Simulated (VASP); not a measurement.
Computed with r2SCAN meta-GGA, VASP's PBE PAW potentials (set 64) (plane waves; VASP).

VASP input:

INCAR:
```
! general
SYSTEM  = InAgSe2
PREC    = Accurate
ENCUT   = 400   ! plane-wave cut-off (eV)
LREAL   = .FALSE.
LASPH   = .TRUE.   ! aspherical one-centre terms

! electronic loop
EDIFF   = 1E-6   ! SCF stop (eV)
NELM    = 100
ALGO    = Normal   ! blocked Davidson
LMAXMIX = 4
LMIXTAU = .TRUE.

! smearing
ISMEAR  = 0   ! Gaussian
SIGMA   = 0.05

! functional
METAGGA = R2SCAN

! ions
IBRION  = 2   ! conjugate gradients
NSW     = 60
ISIF    = 3   ! ions, shape and volume
EDIFFG  = -0.02   ! ionic stop

! output
LWAVE   = .FALSE.
LCHARG  = .FALSE.
```

### KPOINTS
```
Automatic mesh
0
Gamma
5 5 5
0 0 0
```

**POSCAR**
```
InAgSe2
1.0
 -3.0591519770   3.0591519770   5.9800045198
  3.0591519770  -3.0591519770   5.9800045198
  3.0591519770   3.0591519770  -5.9800045198
Ag In Se
2 2 4
direct
  0.7500000000   0.2500000000   0.5000000000
  0.0000000000   0.0000000000   0.0000000000
  0.2500000000   0.7500000000   0.5000000000
  0.5000000000   0.5000000000   0.0000000000
  0.1311236420   0.1250000000   0.5061236420
  0.6188763580   0.6250000000   0.4938763580
  0.3750000000   0.8688763580   0.9938763580
  0.8750000000   0.3811236420   0.0061236420
```

POTCAR, in this order: Ag In_d Se (PBE.64 set). Program: vasp_std.

Output of the run:

### OSZICAR
```
       N       E                     dE             d eps       ncg     rms          rms(c)
DAV:   1     0.461465911322E+03    0.46147E+03   -0.28259E+04  1548   0.143E+03
DAV:   2    -0.891180523409E+02   -0.55058E+03   -0.53471E+03  1641   0.373E+02
DAV:   3    -0.162546587008E+03   -0.73429E+02   -0.71395E+02  1949   0.155E+02
DAV:   4    -0.166005740190E+03   -0.34592E+01   -0.34367E+01  1824   0.341E+01
DAV:   5    -0.166157453997E+03   -0.15171E+00   -0.15157E+00  2346   0.728E+00    0.125E+01
DAV:   6    -0.154418192722E+03    0.11739E+02   -0.12926E+01  1641   0.501E+01    0.104E+01
DAV:   7    -0.149406028194E+03    0.50122E+01   -0.26173E+00  1620   0.109E+01    0.621E+00
DAV:   8    -0.149723165035E+03   -0.31714E+00   -0.12467E+00  1656   0.790E+00    0.212E+00
DAV:   9    -0.148488659144E+03    0.12345E+01   -0.13791E+00  1585   0.753E+00    0.593E-01
DAV:  10    -0.149242165789E+03   -0.75351E+00   -0.33201E-01  1563   0.347E+00    0.522E-01
DAV:  11    -0.149338850055E+03   -0.96684E-01   -0.50646E-02  1805   0.119E+00    0.578E-01
DAV:  12    -0.149328296957E+03    0.10553E-01   -0.23346E-02  1578   0.967E-01    0.490E-01
DAV:  13    -0.149365743435E+03   -0.37446E-01   -0.36180E-02  1676   0.116E+00    0.122E-01
DAV:  14    -0.149366578939E+03   -0.83550E-03   -0.52484E-03  2064   0.337E-01    0.209E-01
DAV:  15    -0.149366268252E+03    0.31069E-03   -0.10592E-04  2044   0.508E-02    0.223E-01
DAV:  16    -0.149366106646E+03    0.16161E-03   -0.39909E-03  1585   0.395E-01    0.175E-01
DAV:  17    -0.149363515465E+03    0.25912E-02   -0.43673E-03  2238   0.394E-01    0.165E-01
DAV:  18    -0.149366201475E+03   -0.26860E-02   -0.15160E-03  1590   0.226E-01    0.977E-02
DAV:  19    -0.149366244335E+03   -0.42859E-04   -0.44516E-05  2072   0.415E-02    0.921E-02
DAV:  20    -0.149366351840E+03   -0.10751E-03   -0.21378E-05  1612   0.324E-02    0.980E-02
DAV:  21    -0.149366218758E+03    0.13308E-03   -0.42593E-05  1860   0.489E-02    0.113E-01
DAV:  22    -0.149366533942E+03   -0.31518E-03   -0.88921E-04  2025   0.320E-01    0.776E-02
DAV:  23    -0.149366661317E+03   -0.12738E-03   -0.14573E-04  2149   0.648E-02    0.901E-02
DAV:  24    -0.149366653091E+03    0.82268E-05   -0.35688E-06  1603   0.130E-02    0.928E-02
DAV:  25    -0.149366635979E+03    0.17111E-04   -0.39478E-05  2067   0.722E-02    0.816E-02
DAV:  26    -0.149366580148E+03    0.55831E-04   -0.19407E-04  2156   0.179E-01    0.792E-02
DAV:  27    -0.149366586356E+03   -0.62080E-05   -0.43378E-05  2145   0.357E-02    0.674E-02
DAV:  28    -0.149366588920E+03   -0.25639E-05   -0.18209E-06  1204   0.137E-02    0.614E-02
DAV:  29    -0.149366590079E+03   -0.11595E-05   -0.21293E-06  1080   0.224E-02    0.481E-02
DAV:  30    -0.149366590542E+03   -0.46260E-06   -0.24547E-06  1231   0.926E-03
   1 F= -.14936659E+03 E0= -.14936659E+03  d E =-.149367E+03
       N       E                     dE             d eps       ncg     rms          rms(c)
DAV:   1    -0.149369667549E+03   -0.30775E-02   -0.86499E-02  1797   0.298E+00    0.386E-01
DAV:   2    -0.149367092624E+03    0.25749E-02   -0.91258E-03  1760   0.116E+00    0.142E-01
DAV:   3    -0.149366892153E+03    0.20047E-03   -0.94197E-04  1820   0.320E-01    0.957E-02
DAV:   4    -0.149366601413E+03    0.29074E-03   -0.63031E-04  1819   0.263E-01    0.394E-02
DAV:   5    -0.149366852296E+03   -0.25088E-03   -0.19547E-04  1563   0.109E-01    0.301E-02
DAV:   6    -0.149366802654E+03    0.49642E-04   -0.38462E-05  1560   0.422E-02    0.179E-02
DAV:   7    -0.149366839487E+03   -0.36833E-04   -0.51022E-05  1551   0.489E-02    0.468E-03
DAV:   8    -0.149366847396E+03   -0.79094E-05   -0.14320E-05  1540   0.241E-02    0.507E-03
DAV:   9    -0.149366850311E+03   -0.29142E-05   -0.93330E-07  1050   0.697E-03    0.296E-03
DAV:  10    -0.149366851177E+03   -0.86596E-06   -0.70380E-07   816   0.645E-03
   2 F= -.14936685E+03 E0= -.14936685E+03  d E =-.260635E-03
       N       E                     dE             d eps       ncg     rms          rms(c)
DAV:   1    -0.149367863996E+03   -0.10137E-02   -0.31773E-02  1797   0.180E+00    0.237E-01
DAV:   2    -0.149366924818E+03    0.93918E-03   -0.33534E-03  1760   0.705E-01    0.879E-02
DAV:   3    -0.149366849795E+03    0.75024E-04   -0.34924E-04  1826   0.194E-01    0.575E-02
DAV:   4    -0.149366739082E+03    0.11071E-03   -0.22552E-04  1779   0.156E-01    0.211E-02
DAV:   5    -0.149366830092E+03   -0.91010E-04   -0.76273E-05  1560   0.674E-02    0.166E-02
DAV:   6    -0.149366821521E+03    0.85716E-05   -0.10536E-05  1416   0.216E-02    0.117E-02
DAV:   7    -0.149366823532E+03   -0.20116E-05   -0.14452E-05  1563   0.278E-02    0.229E-03
DAV:   8    -0.149366828271E+03   -0.47384E-05   -0.64689E-06  1416   0.182E-02    0.259E-03
DAV:   9    -0.149366829432E+03   -0.11617E-05   -0.30767E-07   891   0.469E-03    0.159E-03
DAV:  10    -0.149366829951E+03   -0.51816E-06   -0.19997E-07   792   0.326E-03
   3 F= -.14936683E+03 E0= -.14936683E+03  d E =-.239409E-03
       N       E                     dE             d eps       ncg     rms          rms(c)
DAV:   1    -0.149367255649E+03   -0.42622E-03   -0.12400E-02  1797   0.112E+00    0.149E-01
DAV:   2    -0.149366877469E+03    0.37818E-03   -0.13189E-03  1725   0.441E-01    0.550E-02
DAV:   3    -0.149366853228E+03    0.24241E-04   -0.13369E-04  1852   0.120E-01    0.354E-02
DAV:   4    -0.149366824100E+03    0.29128E-04   -0.87451E-05  1803   0.968E-02    0.132E-02
DAV:   5    -0.149366857172E+03   -0.33072E-04   -0.28260E-05  1563   0.408E-02    0.104E-02
DAV:   6    -0.149366855383E+03    0.17893E-05   -0.37531E-06  1408   0.127E-02    0.736E-03
DAV:   7    -0.149366856947E+03   -0.15644E-05   -0.54119E-06  1419   0.171E-02    0.142E-03
DAV:   8    -0.149366858960E+03   -0.20129E-05   -0.23610E-06  1100   0.117E-02    0.147E-03
DAV:   9    -0.149366859100E+03   -0.14032E-06   -0.17619E-07   807   0.407E-03
   4 F= -.14936686E+03 E0= -.14936686E+03  d E =-.268559E-03
       N       E                     dE             d eps       ncg     rms          rms(c)
DAV:   1    -0.149367624206E+03   -0.76525E-03   -0.40476E-02  1752   0.116E+00    0.160E-01
DAV:   2    -0.149367196749E+03    0.42746E-03   -0.10324E-03  2065   0.320E-01    0.934E-02
DAV:   3    -0.149367104923E+03    0.91825E-04   -0.26086E-04  2047   0.174E-01    0.304E-02
DAV:   4    -0.149367100534E+03    0.43893E-05   -0.97099E-05  1831   0.673E-02    0.148E-02
DAV:   5    -0.149367097174E+03    0.33601E-05   -0.66245E-05  1580   0.513E-02    0.115E-02
DAV:   6    -0.149367121526E+03   -0.24352E-04   -0.16873E-05  1557   0.263E-02    0.247E-03
DAV:   7    -0.149367122123E+03   -0.59745E-06   -0.26951E-06  1260   0.109E-02
   5 F= -.14936712E+03 E0= -.14936712E+03  d E =-.263023E-03
       N       E                     dE             d eps       ncg     rms          rms(c)
DAV:   1    -0.149372045875E+03   -0.49243E-02   -0.36529E-01  1715   0.350E+00    0.482E-01
DAV:   2    -0.149368253003E+03    0.37929E-02   -0.99888E-03  1953   0.943E-01    0.280E-01
DAV:   3    -0.149367419504E+03    0.83350E-03   -0.23909E-03  1972   0.460E-01    0.906E-02
DAV:   4    -0.149367358827E+03    0.60677E-04   -0.80172E-04  1820   0.209E-01    0.433E-02
DAV:   5    -0.149367342872E+03    0.15954E-04   -0.56873E-04  1577   0.150E-01    0.336E-02
DAV:   6    -0.149367541576E+03   -0.19870E-03   -0.14310E-04  1593   0.767E-02    0.787E-03
DAV:   7    -0.149367550926E+03   -0.93500E-05   -0.22157E-05  1712   0.304E-02    0.977E-03
DAV:   8    -0.149367555008E+03   -0.40821E-05   -0.12316E-06  1189   0.811E-03    0.755E-03
DAV:   9    -0.149367555905E+03   -0.89676E-06   -0.13526E-06  1081   0.743E-03
   6 F= -.14936756E+03 E0= -.14936756E+03  d E =-.696804E-03
```

### OUTCAR
```
------------------------ aborting loop because EDIFF is reached ----------------------------------------
  FORCE on cell =-STRESS in cart. coord.  units (eV):
  Direction    XX          YY          ZZ          XY          YZ          ZX
  --------------------------------------------------------------------------------------
  Total       -0.0079798     -0.0079798     -0.0261158      0.0000000      0.0000000      0.0000000
  in kB       -0.0570395     -0.0570395     -0.1866750      0.0000000      0.0000000      0.0000000
  external PRESSURE =      -0.1002513 kB  Pullay stress =       0.0000000 kB
  volume of cell :      224.14
      direct lattice vectors                 reciprocal lattice vectors
    -3.070345202  3.070345202  5.944200517     0.000000000  0.162848138  0.084115601
     3.070345202 -3.070345202  5.944200517     0.162848138  0.000000000  0.084115601
     3.070345202  3.070345202 -5.944200517     0.162848138  0.162848138  0.000000000
 POSITION                                       TOTAL-FORCE (eV/Angst)
 -----------------------------------------------------------------------------------
     -0.00000      3.07035      2.97210         0.000000      0.000000      0.000000
      0.00000      0.00000      0.00000         0.000000      0.000000      0.000000
      3.07035     -0.00000      2.97210         0.000000      0.000000      0.000000
      0.00000      0.00000      5.94420         0.000000     -0.000000      0.000000
      1.53517      1.57325     -1.48605         0.000000      0.005497     -0.000000
      1.53517      1.49709      4.45815         0.000000     -0.005497      0.000000
      4.56744      1.53517      1.48605        -0.005497     -0.000000      0.000000
     -1.49709      1.53517      7.43025         0.005497      0.000000     -0.000000
 -----------------------------------------------------------------------------------
    total drift:                               -0.000348     -0.000348     -0.000142
  FREE ENERGIE OF THE ION-ELECTRON SYSTEM (eV)
  ---------------------------------------------------
  free  energy   TOTEN  =      -149.3675559047 eV

  energy  without entropy=     -149.3675559043  energy(sigma->0) =     -149.36755590

 reached required accuracy - stopping structural energy minimisation
```
(Selected blocks of OUTCAR.)

CONTCAR:
```
InAgSe2
   1.00000000000000
    -3.0703452019922333    3.0703452019922333    5.9442005174128347
     3.0703452019922333   -3.0703452019922333    5.9442005174128347
     3.0703452019922333    3.0703452019922333   -5.9442005174128347
  Ag              In              Se
     2     2     4
Direct
     0.7500000000000000    0.2500000000000000    0.5000000000000000
     0.0000000000000000    0.0000000000000000    0.0000000000000000
     0.2500000000000000    0.7500000000000000    0.5000000000000000
     0.5000000000000000    0.5000000000000000    0.0000000000000000
     0.1312015549959136    0.1250000000000000    0.5062015549959137
     0.6187984450040863    0.6250000000000000    0.4937984450040865
     0.3750000000000000    0.8687984450040863    0.9937984450040863
     0.8750000000000000    0.3812015549959135    0.0062015549959136
```

The structure was generated: InAgSe2 was put into the chalcopyrite type (I-42d), which need not be its known phase. This run relaxes it. Symmetry was kept, so distortions that lower it aren't found. The start is the result of an earlier pass.
